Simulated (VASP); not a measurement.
Wanted: the native input for a VASP 6.6.1 run.

| Quantity | Value |
| --- | --- |
| Task | single point |
| Functional | PBE |
| Dispersion | D3(BJ) |
| Potentials or basis | VASP PAW PBE potentials, release 64 (As, Sb) |
| Cutoff | 520 eV |
| k mesh | 9 × 9 × 1 |
| Occupations | gaussian, width 0.05 eV |
| Spin | no spin polarisation |
| Dipole correction | yes |
| Further INCAR settings | ALGO = Normal; EDIFF = 1e-06; NBANDS = 12 |

The structure of SbAs lies in POSCAR:

```
SbAs
1.0
    3.8235740955      0.0000000000      0.0000000000
   -1.9117870477      3.3113122999      0.0000000000
    0.0000000000      0.0000000000     20.5389605905
As Sb
1 1
Direct
    0.3333333333      0.6666666667      0.2930761890
    0.6666666667      0.3333333333      0.2190957999
```

The cell was built by a generator and needn't be a form met in nature.

The cell isn't the ideal one: the lower layer alone in the bilayer's cell.

The input as run:

INCAR

```
SYSTEM = SbAs
  ALGO = Normal
  DIPOL = 0.5 0.5 0.256
  EDIFF = 1E-6
  ENCUT = 520
  GGA = PE
  IDIPOL = 3
  ISIF = 2
  ISMEAR = 0
  IVDW = 12
  LASPH = .TRUE.
  LCHARG = .FALSE.
  LDIPOL = .TRUE.
  LREAL = .FALSE.
  LWAVE = .FALSE.
  NBANDS = 12
  NELM = 80
  PREC = Accurate
  SIGMA = 0.05
```

KPOINTS

```
k-points
0
G
  9 9 1
  0 0 0
```

Potentials or basis: VASP PAW PBE potentials, release 64 (As, Sb).

Command:

```bash
$ cat potpaw_PBE.64/As/POTCAR potpaw_PBE.64/Sb/POTCAR > POTCAR
$ mpirun -np 1 vasp_std > vasp.out
```

Results of the run:

```json
{"Largest force": "0.085 eV/Å", "Band gap on the k mesh": "1.41 eV, indirect (least direct gap 1.80 eV)", "Dispersion energy per atom": "-0.225 eV"}
```

Caveat: spin-orbit coupling is left out, which moves the levels of the heavy elements.

Run time: 75 s on 1 thread of Intel(R) Xeon(R) Platinum 8488C (Sapphire Rapids) (shared host), peak memory 0.35 GiB.
